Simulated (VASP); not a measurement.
Level of theory: modified Becke-Johnson potential (mBJ), VASP's LDA PAW potentials (set 64) (plane waves; VASP).

Input for VASP

### KPOINTS
```
Automatic
0
Gamma
8 8 6
0 0 0
```

### KPOINTS_OPT
```
k-points along high-symmetry lines
15
Line-mode
Reciprocal
  0.000000   0.000000   0.000000 ! GAMMA
  0.500000   0.500000   0.000000 ! S

  0.000000   0.000000   0.000000 ! GAMMA
  0.000000   0.000000   0.500000 ! Z

  0.000000   0.000000   0.000000 ! GAMMA
  0.500000   0.000000   0.000000 ! X

  0.000000   0.000000   0.000000 ! GAMMA
  0.000000   0.500000   0.000000 ! Y

  0.000000   0.000000   0.000000 ! GAMMA
  0.500000   0.000000   0.500000 ! U

  0.000000   0.000000   0.000000 ! GAMMA
  0.000000   0.500000   0.500000 ! T

  0.500000   0.500000   0.000000 ! S
  0.500000   0.500000   0.500000 ! R

  0.000000   0.000000   0.500000 ! Z
  0.500000   0.500000   0.500000 ! R
```

File POSCAR:
```
Ge
11.4989150
  0.3355877712   0.0000000000   0.0000000000
  0.0000000000   0.3355877712   0.0000000000
  0.0000000000   0.0000000000   0.5000000203
Ge
4
Cartesian
  0.0000000000   0.0000000000   0.0000000000
  0.1677938856   0.0000000000   0.1250000051
  0.1677938856   0.1677938856   0.2500000101
  0.0000000000   0.1677938856   0.3750000152
```

**INCAR**
```
SIGMA=0.05   # width (eV)
LREAL=.False.   # projection in real space or not
PREC=Accurate
LCHARG=.False.
METAGGA=MBJ
LMAXMIX=4
ALGO=Normal   # blocked Davidson
EDIFF=1E-6   # SCF stop (eV)
ISIF=0
LASPH=.True.   # aspherical one-centre terms
LORBIT=11   # lm-projected
SYSTEM=Ge
ISMEAR=0
LMIXTAU=.True.
ENCUT=400
NELM=200   # most electronic steps
LWAVE=.False.
```

POTCAR, in this order: Ge_d (LDA.64 set). Program: vasp_std. Read from the step before: WAVECAR.

The resulting files:

### OSZICAR
```
       N       E                     dE             d eps       ncg     rms          rms(c)
DAV:   1    -0.960490015464E+02   -0.96049E+02   -0.65236E+00  4966   0.336E+01    0.250E+00
DAV:   2    -0.962116219488E+02   -0.16262E+00   -0.30715E+00  3978   0.112E+01    0.205E+00
DAV:   3    -0.953399999675E+02    0.87162E+00   -0.27986E-01  4655   0.423E+00    0.131E+00
DAV:   4    -0.941973759034E+02    0.11426E+01   -0.28757E-01  4052   0.317E+00    0.394E-01
DAV:   5    -0.939302036611E+02    0.26717E+00   -0.25392E-01  4030   0.324E+00    0.210E-01
DAV:   6    -0.937534448068E+02    0.17676E+00   -0.70226E-02  3972   0.123E+00    0.664E-02
DAV:   7    -0.936873748002E+02    0.66070E-01   -0.35309E-03  5327   0.316E-01    0.297E-02
DAV:   8    -0.936662840511E+02    0.21091E-01   -0.20701E-03  4647   0.156E-01    0.188E-02
DAV:   9    -0.936799652100E+02   -0.13681E-01   -0.19895E-04  5091   0.188E-01    0.913E-03
DAV:  10    -0.936718086760E+02    0.81565E-02   -0.15160E-04  4150   0.498E-02    0.601E-03
DAV:  11    -0.936793778849E+02   -0.75692E-02   -0.28415E-05  3079   0.214E-02    0.273E-03
DAV:  12    -0.936788447462E+02    0.53314E-03   -0.15110E-06  2958   0.123E-02    0.184E-03
DAV:  13    -0.936790973694E+02   -0.25262E-03   -0.19600E-06  2917   0.821E-03    0.103E-03
DAV:  14    -0.936804274672E+02   -0.13301E-02   -0.43563E-07  2489   0.436E-03    0.646E-04
DAV:  15    -0.936805664426E+02   -0.13898E-03   -0.10652E-07  2042   0.283E-03    0.635E-04
DAV:  16    -0.936808262375E+02   -0.25979E-03   -0.28256E-08  2023   0.130E-03    0.461E-04
DAV:  17    -0.936812939018E+02   -0.46766E-03   -0.18399E-08  2028   0.122E-03    0.155E-04
DAV:  18    -0.936814137028E+02   -0.11980E-03   -0.14180E-08  2018   0.963E-04    0.651E-05
DAV:  19    -0.936815080140E+02   -0.94311E-04   -0.58638E-09  1997   0.673E-04    0.433E-05
DAV:  20    -0.936814903289E+02    0.17685E-04   -0.28087E-09  1995   0.398E-04    0.199E-05
DAV:  21    -0.936814811226E+02    0.92063E-05   -0.87242E-10  1989   0.249E-04    0.279E-05
DAV:  22    -0.936815050092E+02   -0.23887E-04   -0.45939E-10  1989   0.129E-04    0.197E-05
DAV:  23    -0.936815221718E+02   -0.17163E-04   -0.23018E-10  1989   0.842E-05    0.111E-05
DAV:  24    -0.936815238055E+02   -0.16338E-05   -0.14147E-10  1989   0.713E-05    0.635E-06
DAV:  25    -0.936815238988E+02   -0.93229E-07   -0.27071E-11  1989   0.375E-05
   1 F= -.93681524E+02 E0= -.93681524E+02  d E =-.379840E-15
       N       E                     dE             ncg
       N       E                     dE             ncg
```

File OUTCAR:
```
------------------------ aborting loop because EDIFF is reached ----------------------------------------
  volume of cell :       85.62
      direct lattice vectors                 reciprocal lattice vectors
     3.858895256  0.000000000  0.000000000     0.259141525  0.000000000  0.000000000
     0.000000000  3.858895256  0.000000000     0.000000000  0.259141525  0.000000000
     0.000000000  0.000000000  5.749457733     0.000000000  0.000000000  0.173929446
 POSITION                                       TOTAL-FORCE (eV/Angst)
 -----------------------------------------------------------------------------------
      0.00000      0.00000      0.00000        -0.000000     -0.000000      0.000000
      1.92945      0.00000      1.43736        -0.000000      0.000000     -0.000000
      1.92945      1.92945      2.87473         0.000000      0.000000     -0.000000
      0.00000      1.92945      4.31209        -0.000000      0.000000     -0.000000
 -----------------------------------------------------------------------------------
    total drift:                                0.000000      0.000000      0.000000
  FREE ENERGIE OF THE ION-ELECTRON SYSTEM (eV)
  ---------------------------------------------------
  free  energy   TOTEN  =       -93.6815238988 eV

  energy  without entropy=      -93.6815238988  energy(sigma->0) =      -93.68152390

     CMBJ =    1.0000

     CMBJA=   -0.0120

     CMBJB=    1.0230

     CMBJE=    0.5000

    CMBJ =    1.2189

 total charge

# of ion       s       p       d       tot
------------------------------------------
    1        1.007   1.320  10.030  12.357
    2        1.007   1.320  10.030  12.357
    3        1.007   1.320  10.030  12.357
    4        1.007   1.320  10.030  12.357
--------------------------------------------------
tot          4.027   5.281  40.119  49.426
```
(Selected blocks of OUTCAR.)

### OUTCAR
```
 val. band max:        5.8059751060   @ k =   0.0000   0.0000   0.0000

 cond. band min:       6.4273062081   @ k =   0.3750   0.3750   0.0000


 Fermi energy:         6.0642412342

 k-point     1 :       0.0000    0.0000    0.0000
  band No.  band energies     occupation
      1     -19.7864      2.00000
      2     -19.7864      2.00000
      3     -19.7440      2.00000
      4     -19.7440      2.00000
      5     -19.7245      2.00000
      6     -19.6763      2.00000
      7     -19.6763      2.00000
      8     -19.6676      2.00000
      9     -19.6611      2.00000
     10     -19.5412      2.00000
     11     -19.5412      2.00000
     12     -19.4732      2.00000
     13     -19.4732      2.00000
     14     -19.4712      2.00000
     15     -19.4533      2.00000
     16     -19.4533      2.00000
     17     -19.4256      2.00000
     18     -19.4126      2.00000
     19     -19.3890      2.00000
     20     -19.3890      2.00000
     21      -7.3850      2.00000
     22      -3.4515      2.00000
     23      -3.4515      2.00000
     24       2.7289      2.00000
     25       2.7289      2.00000
     26       5.3330      2.00000
     27       5.8060      2.00000
     28       5.8060      2.00000
     29       6.9443      0.00000
     30       7.0902      0.00000
     31       7.0902      0.00000
     32       8.4085      0.00000
     33       8.4085      0.00000

 k-point     2 :       0.1250    0.0000    0.0000
  band No.  band energies     occupation
      1     -19.7907      2.00000
      2     -19.7863      2.00000
      3     -19.7496      2.00000
      4     -19.7407      2.00000
      5     -19.7279      2.00000
      6     -19.6758      2.00000
      7     -19.6624      2.00000
      8     -19.6582      2.00000
      9     -19.6529      2.00000
     10     -19.5447      2.00000
     11     -19.5398      2.00000
     12     -19.4920      2.00000
     13     -19.4734      2.00000
     14     -19.4660      2.00000
     15     -19.4637      2.00000
...
```

mBJ is a potential without an energy functional, so only the levels count.

The compound is Ge in the diamond structure. This cell is a film held at an in-plane strain of -3 % and -3 %.
